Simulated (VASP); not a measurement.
# LuBi2BrClO4 (a cell with a defect) in VASP: single point with PBE

Aim: the single point of LuBi2BrClO4 (a cell with a defect) with PBE.

All numbers are computed with VASP 6.6.1; they aren't measurements. Logs are shortened: lines on timing, memory, paths and dates and some standing lists are left out, and cuts for length are marked.

## 1. Starting point

The cell holds a defect, 9 atoms: a = 4.118 Å, b = 4.221 Å, c = 9.572 Å, α = 90.69°, β = 90.01°, γ = 87.75°.

The cell was built by a generator and needn't be a form met in nature.

## 2. Single point, PBE, collinear spin, zero start

Contents of INCAR:

```
ALGO = Fast ; EDIFF = 1E-6
ENCUT = 520 ; GGA = PE
ISIF = 2 ; ISMEAR = -1
ISPIN = 2 ; LASPH = T
LCHARG = F ; LORBIT = 11
LREAL = F ; LWAVE = F
MAGMOM = 0 0 0 0 0 0 0 0 0 ; NBANDS = 60
NELECT = 92.0 ; NELM = 150
PREC = Accurate ; SIGMA = 0.1
```

Contents of KPOINTS:

```
Automatic mesh
0
Gamma
  5 4 2
  0 0 0.5
```

Contents of POSCAR:

```
LuBi2BrClO4
1.0
    4.1172710000      0.0819210000     -0.0001760000
    0.0819210000      4.2201530000     -0.0247990000
   -0.0004180000     -0.0588840000      9.5722670000
Lu Bi O Br Cl
1 2 4 1 1
Direct
    0.0220280000      0.0028550000      0.9965470000
    0.4798410000      0.5015750000      0.7395870000
    0.4965900000      0.4913840000      0.2713240000
    0.4964180000      0.9933030000      0.8469890000
    0.9706960000      0.5024110000      0.8558960000
    0.5007560000      0.9719350000      0.1460060000
    0.0137640000      0.4859240000      0.1488620000
    0.0128150000      0.9824000000      0.5054430000
    0.0043170000      0.0697060000      0.2823040000
```

Potentials or basis: VASP PAW PBE potentials, release 64 (Lu, Bi_d, O, Br, Cl).

The run is started by

```bash
> cat potpaw_PBE.64/Lu/POTCAR potpaw_PBE.64/Bi_d/POTCAR potpaw_PBE.64/O/POTCAR potpaw_PBE.64/Br/POTCAR potpaw_PBE.64/Cl/POTCAR > POTCAR
> mpirun -np 1 vasp_std > vasp.out
```

OUTCAR:

```text
EDIFF = 1E-6
   ENCUT = 520
   GGA = PE
   ISIF = 2
   ISMEAR = -1
   ISPIN = 2
   LASPH = T
   LORBIT = 11
   LREAL = F
   NELECT = 92.0
   NELM = 150
   PREC = Accurate

 ion  position               nearest neighbor table
   1  0.022  0.003  0.997-   4 2.42   6 2.44   7 2.49   5 2.51   5 2.52   6 2.59   4 2.60   7 2.64
                             9 2.75   2 3.69   2 3.80
   2  0.480  0.502  0.740-   5 2.31   4 2.31   5 2.37   4 2.39   1 3.69   1 3.80
   3  0.497  0.491  0.271-   7 2.31   6 2.37   7 2.43   6 2.49   9 2.69   9 2.75   9 3.11   9 3.28

   4  0.496  0.993  0.847-   2 2.31   2 2.39   1 2.42   1 2.60
   5  0.971  0.502  0.856-   2 2.31   2 2.37   1 2.51   1 2.52
   6  0.501  0.972  0.146-   3 2.37   1 2.44   3 2.49   1 2.59
   7  0.014  0.486  0.149-   9 2.19   3 2.31   3 2.43   1 2.49   1 2.64
   8  0.013  0.982  0.505-   9 2.17
   9  0.004  0.070  0.282-   8 2.17   7 2.19   3 2.69   1 2.75   3 2.75   3 3.11   3 3.28

  LATTYP: Found a triclinic cell.
 ALAT       =     4.2210208936
 B/A-ratio  =     0.9756137235
 C/A-ratio  =     2.2678040128
 COS(alpha) =     0.0002087656
 COS(beta)  =     0.0120259950
 COS(gamma) =     0.0392931643

  Lattice vectors:

 A1 = (   0.0819210000,   4.2201530000,  -0.0247990000)
 A2 = (   4.1172710000,   0.0819210000,  -0.0001760000)
 A3 = (   0.0004180000,   0.0588840000,  -9.5722670000)

Analysis of symmetry for initial positions (statically):
=====================================================================
 Subroutine PRICEL returns:
 Original cell was already a primitive cell.

 Routine SETGRP: Setting up the symmetry group for a
 triclinic supercell.

 Subroutine GETGRP returns: Found  1 space group operations
 (whereof  1 operations were pure point group operations)
 out of a pool of  2 trial point group operations.

The static configuration has the point symmetry C_1 .

Analysis of symmetry for dynamics (positions and initial velocities):
=====================================================================
 Subroutine PRICEL returns:
 Original cell was already a primitive cell.

 Routine SETGRP: Setting up the symmetry group for a
 triclinic supercell.

[... 172 lines left out ...]
  ext. energy  EPLUGINS =         0.00000000
  ---------------------------------------------------
  free energy    TOTEN  =       -50.40638186 eV

  energy without entropy =      -50.39755409  energy(sigma->0) =      -50.40196798

 E-fermi :   4.3062     XC(G=0):  -9.9592

 val. band max:        3.8448821908   @ k =  -0.4000   0.5000   0.2500
 cond. band min:       4.5888401520   @ k =   0.0000  -0.0000   0.2500
 fundamental gap:      0.7439579613
 Fermi energy:         4.3062430563

 spin component 1

 k-point     1 :       0.0000   -0.0000    0.2500
  band No.  band energies     occupation
      1     -50.5324      1.00000
      2     -21.2904      1.00000
      3     -21.1549      1.00000
      4     -21.0834      1.00000
      5     -18.7765      1.00000
      6     -18.7341      1.00000
[... 1209 lines left out ...]
     57      11.7542      0.00000
     58      11.9078      0.00000
 Fermi energy:         4.3062430563

 spin component 2

 k-point     1 :       0.0000   -0.0000    0.2500
  band No.  band energies     occupation
      1     -50.5325      1.00000
      2     -21.2904      1.00000
      3     -21.1550      1.00000
      4     -21.0834      1.00000
      5     -18.7765      1.00000
      6     -18.7341      1.00000
[... 1209 lines left out ...]
     57      11.7644      0.00000
     58      11.9163      0.00000
 [bands above 58 left out]

------------------------ aborting loop because EDIFF is reached ----------------------------------------

  FORCE on cell =-STRESS in cart. coord.  units (eV):
  Direction    XX          YY          ZZ          XY          YZ          ZX
  --------------------------------------------------------------------------------------
  -------------------------------------------------------------------------------------
  Total      -12.2594845    -15.3121241     -1.8799742     -3.0534756     -2.1361772     -0.4607003
  in kB     -118.1445829   -147.5628534    -18.1173009    -29.4263266    -20.5863279     -4.4397663
  external PRESSURE =     -94.6082457 kB  Pullay stress =       0.0000000 kB

 VOLUME and BASIS-vectors are now :
 -----------------------------------------------------------------------------
  energy-cutoff  :      520.00
  volume of cell :      166.25
      direct lattice vectors                 reciprocal lattice vectors
     4.117271000  0.081921000 -0.000176000     0.242973171 -0.004716668 -0.000018405
     0.081921000  4.220153000 -0.024799000    -0.004716668  0.237058361  0.001458063
    -0.000418000 -0.058884000  9.572267000    -0.000007752  0.000614064  0.104472238

 POSITION                                       TOTAL-FORCE (eV/Angst)
 -----------------------------------------------------------------------------------
      0.09051     -0.04483      9.53914        -0.204331     -0.167308     -1.851385
      2.01642      2.11248      7.06700         0.208516     -0.023564      1.477261
      2.08474      2.09842      2.58491        -0.034621      0.818538     -1.977001
      2.12491      4.18268      8.08288        -0.467634      0.178555      0.096683
      4.03742      2.14937      8.18023         0.504954     -0.161002      0.004373
      2.14131      4.13414      1.37342         0.125566      0.098399     -1.192397
      0.09642      2.04304      1.41289        -0.122801     -0.157563     -1.184084
      0.13303      4.11717      4.81387        -0.144247     -1.224290      2.845695
      0.02337      0.27790      2.70056         0.134599      0.638233      1.780854
 -----------------------------------------------------------------------------------
    total drift:                               -0.000114     -0.000210     -0.002873

  FREE ENERGIE OF THE ION-ELECTRON SYSTEM (eV)
  ---------------------------------------------------
  free  energy   TOTEN  =       -50.4063818622 eV

  energy  without entropy=      -50.3975540907  energy(sigma->0) =      -50.40196798

 total charge

# of ion       s       p       d       f       tot
--------------------------------------------------
    1        2.165   6.053   0.548  14.048  22.814
    2        1.589   0.864   9.985   0.000  12.437
    3        1.608   0.852   9.996   0.000  12.456
    4        1.568   3.346   0.000   0.000   4.914
    5        1.568   3.344   0.000   0.000   4.912
    6        1.575   3.343   0.000   0.000   4.918
    7        1.584   3.330   0.000   0.000   4.914
    8        1.631   3.121   0.046   0.000   4.798
    9        1.669   3.360   0.000   0.000   5.029
--------------------------------------------------
tot         14.958  27.613  20.574  14.048  77.192

 magnetization (x)

# of ion       s       p       d       f       tot
--------------------------------------------------
    1       -0.000  -0.000  -0.000  -0.000  -0.000
    2        0.000  -0.000  -0.000   0.000  -0.000
    3       -0.000  -0.000  -0.000   0.000  -0.000
    4        0.000   0.000   0.000   0.000   0.000
    5        0.000   0.000   0.000   0.000   0.000
    6       -0.000  -0.000   0.000   0.000  -0.000
    7        0.000   0.000   0.000   0.000   0.000
    8       -0.000  -0.000  -0.000   0.000  -0.000
    9        0.000   0.000   0.000   0.000   0.000
--------------------------------------------------
tot         -0.000   0.000  -0.000  -0.000  -0.000
```

OSZICAR:

```text
N       E                     dE             d eps       ncg     rms          rms(c)
DAV:   1     0.108557345826E+04    0.10856E+04   -0.41337E+04  7372   0.372E+03
DAV:   2     0.169280825593E+03   -0.91629E+03   -0.84857E+03  5868   0.818E+02
DAV:   3    -0.386604611749E+02   -0.20794E+03   -0.19697E+03  5408   0.231E+02
[... 24 lines left out ...]
RMM:  28    -0.504063732555E+02   -0.38331E-05   -0.39698E-05  5992   0.145E-02    0.792E-03
RMM:  29    -0.504063760689E+02   -0.28134E-05   -0.29087E-05  5589   0.122E-02    0.785E-03
RMM:  30    -0.504063781925E+02   -0.21236E-05   -0.21178E-05  5281   0.105E-02    0.775E-03
RMM:  31    -0.504063797504E+02   -0.15579E-05   -0.16116E-05  4954   0.894E-03    0.786E-03
RMM:  32    -0.504063809105E+02   -0.11601E-05   -0.11789E-05  4841   0.787E-03    0.787E-03
RMM:  33    -0.504063818622E+02   -0.95171E-06   -0.93038E-06  4704   0.695E-03
   1 F= -.50406382E+02 E0= -.50401968E+02  d E =-.882777E-02  mag=     0.0000
```

Run time: 16 min. Hardware: 1 thread of Intel Xeon Platinum 8259CL at 2.50GHz (Skylake/Cascade Lake), shared host; peak memory 0.53 GiB.

Results:

| Item | Value |
| --- | --- |
| Free energy | -50.4064 eV |
| Largest force | 3.101 eV/Å |
| Band gap on the k mesh | 0.74 eV, indirect (least direct gap 0.97 eV) |
| Net moment | 0.00 μB per cell |
| Valence electrons inside the program's atomic spheres | Lu 22.81; Bi 12.44, 12.46; O 4.91, 4.92; Br 4.80; Cl 5.03 |

Forces on the atoms (eV/Å):
```
Lu  -0.204 -0.167 -1.851
Bi   0.209 -0.024  1.477
Bi  -0.035  0.819 -1.977
O   -0.468  0.179  0.097
O    0.505 -0.161  0.004
O    0.126  0.098 -1.192
O   -0.123 -0.158 -1.184
Br  -0.144 -1.224  2.846
Cl   0.135  0.638  1.781
```

Levels at points of the mesh, in eV from the valence-band top:
Spin up:
```
           k point  band 43  band 44  band 45  band 46  band 47  band 48  band 49  band 50
(0.00, 0.00, 0.25)    -0.60    -0.44    -0.30    -0.22     0.74     0.96     2.44     4.97
```
Spin down:
```csv
k point,band 42,band 43,band 44,band 45,band 46,band 47,band 48,band 49,band 50,band 51
"(0.00, 0.00, 0.25)",-0.93,-0.60,-0.44,-0.30,-0.22,0.74,0.96,2.44,4.97,5.23
```

Caveat: the cell carries a net charge on a neutralising background, which shifts energy and pressure; the cell is charged against a uniform background, so pressure and absolute levels hang on convention; spin-orbit coupling is left out, which as a rule narrows the gap of such compounds by several tenths of an eV.
